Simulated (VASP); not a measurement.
Input:

```
CELL_PARAMETERS angstrom
      1.90140    -3.29332     0.00000
      1.90140     3.29332     0.00000
      0.00000     0.00000     6.72561
ATOMIC_POSITIONS crystal
  Zr 0.00000 0.00000 0.00000
  Se 0.32018 0.65352 0.23507
  Se 0.66667 0.33333 0.76493
```

Level of theory: PBE GGA, VASP's PBE PAW potentials (set 64) (plane waves; VASP 6.6.1). Settings: 480 eV cut-off, 8×8×4 Γ-centred mesh, Gaussian smearing of 0.050 eV, potentials Zr_sv Se.

Without a dispersion term in the relaxation, distances and binding between the weakly bound layers, chains or molecules are unreliable, and so is what depends on them.

Which forces act on the atoms, in eV/Å?

```csv
atom,Fx,Fy,Fz
Zr1,-0.046,-0.009,-0.016
Se2,0.165,0.010,0.027
Se3,-0.119,-0.001,-0.011
```

Give the stress tensor in GPa (positive for a compressed cell).

```
0.04  0.28  0.85
0.28  0.03  0.03
0.85  0.03  0.22
```
The pressure is its mean diagonal, 0.10 GPa.

The compound is ZrSe2 in the 1T layered structure. This cell was strained or had an atom moved on purpose.
